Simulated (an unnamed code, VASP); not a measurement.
# Al53P54H36 (AlP(100) slab, H on both faces) in two plane-wave programs, part 2 of 2

One calculation is typed for both programs; each brings its own data sets. How far apart do they land? Of the first pair: The structure shown is the start of the unnamed-code relaxation below; VASP solves that cell, so the two are compared at the walk's first step.

VASP 6.6.1 and the unnamed code.

So far: The structure; the unnamed code: relaxation, LDA; VASP: single point, LDA, start cell, pair 1.

In doubt: warnings of the run leave room for a lower electronic state (step 2), so energies may not be the lowest and differences between runs may mislead.

**4. Side by side**

Known differences besides the potentials themselves: the two LDA forms differ slightly; the cutoff is 420 eV in the unnamed code and 400 eV in VASP (PREC = Accurate, projectors in real space); VASP's log shows a relativistic correction to its local exchange, the unnamed code's none. Total energies have different zeros and are not compared.

Forces on 10 of the 143 atoms, those with the largest forces and the largest differences (eV/Å; atoms numbered as in POSCAR):

```tsv
atom	unnamed code x, y, z	VASP x, y, z
Al19	1.019, 0.132, 0.591	1.018, 0.132, 0.593
Al31	0.929, -0.154, 0.512	0.927, -0.153, 0.513
Al32	0.593, 0.029, 0.686	0.594, 0.029, 0.686
Al37	-0.880, 0.074, 0.355	-0.879, 0.076, 0.356
Al38	-0.019, -0.666, -0.785	-0.018, -0.667, -0.786
Al44	0.027, 0.610, -0.761	0.028, 0.612, -0.761
Al49	-0.909, -0.156, 0.395	-0.909, -0.156, 0.397
H119	0.003, 0.001, 0.011	0.045, -0.003, -0.012
H122	0.126, -0.007, 0.195	0.100, -0.005, 0.152
H135	-0.183, 0.003, -0.128	-0.159, 0.001, -0.086
```

The forces differ by 9.5 meV/Å r.m.s., which is 5.2 % of the r.m.s. force of 0.184 eV/Å (both taken over all components). Where the cell holds vacuum, a pressure given here is an average over it and none of the material.

**5. The unnamed code: relaxation, LDA**

This run makes the geometry at which the two programs are then compared.

The structure compared here is the end of the unnamed-code relaxation.

This is the run of step 2 again, met here at its other cell.

**6. VASP: single point, LDA, relaxed atoms in a fixed cell, pair 2**

The same cell, functional (in two slightly different forms), mesh and smearing now go to VASP, with its own data sets.

INCAR

```
SYSTEM = Al53P54H36
PREC = Accurate
ENCUT = 400
EDIFF = 1E-06
NELM = 120
ISMEAR = 0
SIGMA = 0.025
LREAL = Auto
ALGO = Normal
GGA = PW92
NBANDS = 332
LORBIT = 11
LWAVE = .FALSE.
LCHARG = .FALSE.
ISIF = 2
LASPH = .TRUE.
GGA_COMPAT = .FALSE.
```

POSCAR

```
Al53P54H36
1.0
   11.5887700000      0.0000000000      0.0000000000
    0.0000000000     11.5887700000      0.0000000000
    0.0000000000      0.0000000000     26.7553000000
Al P H
53 54 36
Direct
    0.2574100000      0.1857700000      0.2753000000
    0.0947500000      0.3311100000      0.3753600000
[... 5 atom lines left out ...]
    0.0946800000      0.6649100000      0.3761900000
[... 5 atom lines left out ...]
    0.0886800000      0.0030000000      0.3787600000
[... 4 atom lines left out ...]
    0.6057100000      0.1731500000      0.2832300000
    0.4309200000      0.3313500000      0.3751100000
    0.5953400000      0.1561000000      0.4701200000
[... 4 atom lines left out ...]
    0.4297800000      0.6655200000      0.3755800000
[... 4 atom lines left out ...]
    0.6066600000      0.8352000000      0.2841200000
    0.4340100000      0.0027600000      0.3785100000
    0.5946500000      0.8429800000      0.4697300000
[... 3 atom lines left out ...]
    0.9196000000      0.1892500000      0.2780400000
    0.7626500000      0.3249700000      0.3732500000
    0.9289600000      0.1564600000      0.4708000000
[... 4 atom lines left out ...]
    0.7633500000      0.6692700000      0.3738800000
[... 4 atom lines left out ...]
    0.9214700000      0.8341200000      0.2834400000
    0.9295800000      0.8425200000      0.4709700000
    0.7614400000      0.9990300000      0.5715500000
[... 3 atom lines left out ...]
    0.0929500000      0.1657500000      0.3245100000
[... 1 atom line left out ...]
    0.0948700000      0.1658100000      0.5230300000
[... 9 atom lines left out ...]
    0.0959300000      0.8339300000      0.3271900000
[... 1 atom line left out ...]
    0.0951200000      0.8331200000      0.5232500000
[... 3 atom lines left out ...]
    0.4266200000      0.1664600000      0.3235200000
    0.5966300000      0.3313900000      0.4241500000
    0.4311900000      0.1661300000      0.5230000000
[... 2 atom lines left out ...]
    0.6090900000      0.6704400000      0.2303800000
[... 1 atom line left out ...]
    0.5963000000      0.6665200000      0.4241200000
[... 3 atom lines left out ...]
    0.6139800000      0.0031200000      0.2328600000
    0.4304700000      0.8343500000      0.3261900000
    0.6088400000      0.9999500000      0.4169900000
    0.4308200000      0.8328800000      0.5227700000
[... 3 atom lines left out ...]
    0.7660600000      0.1519200000      0.3309600000
    0.9283500000      0.3312900000      0.4246300000
    0.7613400000      0.1649900000      0.5218700000
[... 2 atom lines left out ...]
    0.9436400000      0.6655400000      0.2330200000
    0.7666500000      0.4982500000      0.3258300000
    0.9285500000      0.6668300000      0.4251900000
[... 3 atom lines left out ...]
    0.9425200000      0.0054400000      0.2350400000
    0.7638900000      0.8459800000      0.3343600000
    0.9148100000      0.9991900000      0.4183000000
    0.7610600000      0.8337700000      0.5214200000
[... 22 atom lines left out ...]
    0.7217200000      0.0015700000      0.2076000000
    0.5418200000      0.9976700000      0.1897400000
[... 3 atom lines left out ...]
    0.7963800000      0.3401200000      0.2264200000
[... 6 atom lines left out ...]
    0.8784300000      0.9959900000      0.1896500000
    0.0532300000      0.9999100000      0.2123200000
[... 1 atom line left out ...]
    0.6146900000      0.6674100000      0.7973200000
```

KPOINTS

```
Automatic mesh
0
Gamma
1 1 1
0 0 0
```

The projector-augmented-wave data sets are Al, P and H (LDA family, release 64).

On the command line:

```
$ export OMP_NUM_THREADS=3
$ mpirun -np 1 vasp_gam
```

Numbers of over 12 decimals in the logs are rounded to 6 here.

Log:

```text
[banner, memory and clock lines left out]
running    1 mpi-ranks, on    1 nodes
[...]
Offloading initialized ...    1 GPUs detected
[...]
[... a notice as in an earlier step ...]

 LDA part: xc-table for (Slater(with rela. corr.)+PW92), standard interpolation
 POSCAR, INCAR and KPOINTS ok, starting setup
[...]
entering main loop
       N       E                     dE             d eps       ncg     rms          rms(c)
DAV:   1     0.261935091476E+04    0.26194E+04   -0.16125E+05   664   0.953E+02
DAV:   2    -0.359174838791E+03   -0.29785E+04   -0.28033E+04   960   0.197E+02
DAV:   3    -0.727746552295E+03   -0.36857E+03   -0.36330E+03   808   0.716E+01
DAV:   4    -0.746431544603E+03   -0.18685E+02   -0.18608E+02   840   0.179E+01
[...]
DAV:  25    -0.710810707149E+03   -0.71447E-05   -0.56737E-07   568   0.570E-04    0.555E-04
DAV:  26    -0.710810711837E+03   -0.46882E-05   -0.50293E-07   576   0.502E-04    0.572E-04
DAV:  27    -0.710810712477E+03   -0.64063E-06   -0.70190E-08   576   0.240E-04
   1 F= -.71081071E+03 E0= -.71080366E+03  d E =-.141047E-01
```

Parts of OUTCAR (step 6):

```text
  FREE ENERGIE OF THE ION-ELECTRON SYSTEM (eV)
  ---------------------------------------------------
  free  energy   TOTEN  =      -710.8107124774 eV

  energy  without entropy=     -710.7966077378  energy(sigma->0) =     -710.80366011
```

**7. Comparison**

The largest component of a force difference here is 46 meV/Å. Where the cell holds vacuum, a pressure given here is an average over it and none of the material.

**8. What came out**

- r.m.s. force difference (single point, LDA, start cell, pair 1): 9.5 meV/Å
- r.m.s. force difference (single point, LDA, relaxed atoms in a fixed cell, pair 2): 9.9 meV/Å

The r.m.s. force difference is 9.9 meV/Å (single point, LDA, relaxed atoms in a fixed cell, pair 2), within the 12 meV/Å picked in this series as the mark of a large difference. Such differences can come from data sets, numerical settings and the points named under the comparisons, not from the functional's error against experiment.

[Lines on the potential files, build, host, timing and source positions are cut from VASP's logs without a mark.]

[Logs are printed without paths, hosts, clocks, repeated set-up lines and the standing remarks that a program may print on its own settings, such as how far it seeks lower states.]

[Hosts, paths, dates, database ids (printed as entryN), source tags and the programs' standing remarks are cut or masked in the printed files.]

[VASP runs that did not converge can be left out without a line of their own.]
